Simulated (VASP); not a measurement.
```
CaF2
1.0
    3.90356     0.00000     0.00000
   -1.95178     3.38058     0.00000
    0.00000     0.00000    31.10235
F Ca
10 5
Direct
  0.00000   0.00000   0.26915
  0.66667   0.33333   0.37156
  0.33333   0.66667   0.32104
  0.33333   0.66667   0.47433
  0.00000   0.00000   0.42308
  0.00000   0.00000   0.57692
  0.66667   0.33333   0.52567
  0.66667   0.33333   0.67896
  0.33333   0.66667   0.62844
  0.00000   0.00000   0.73085
  0.66667   0.33333   0.29533
  0.33333   0.66667   0.39739
  0.00000   0.00000   0.50000
  0.66667   0.33333   0.60261
  0.33333   0.66667   0.70467
```

These are PBE GGA, VASP's PBE PAW potentials (set 64) (plane waves; VASP 6.6.1) values and carry that method's errors. Numerical set-up: PREC = Normal, 450 eV cut-off, 6×6×1 Γ-centred mesh, Gaussian smearing of 0.050 eV, potentials F Ca_sv.

Problem. Estimate the energy per atom (σ→0).

Solution. 
| Property | Value |
|---|---|
| energy per atom (σ→0) | -5.743 eV/atom |

Total energies compare only between runs with the same potentials, cut-off and functional.

The cell is a thin slab with vacuum, built from CaF2 (fluorite): (111) face.
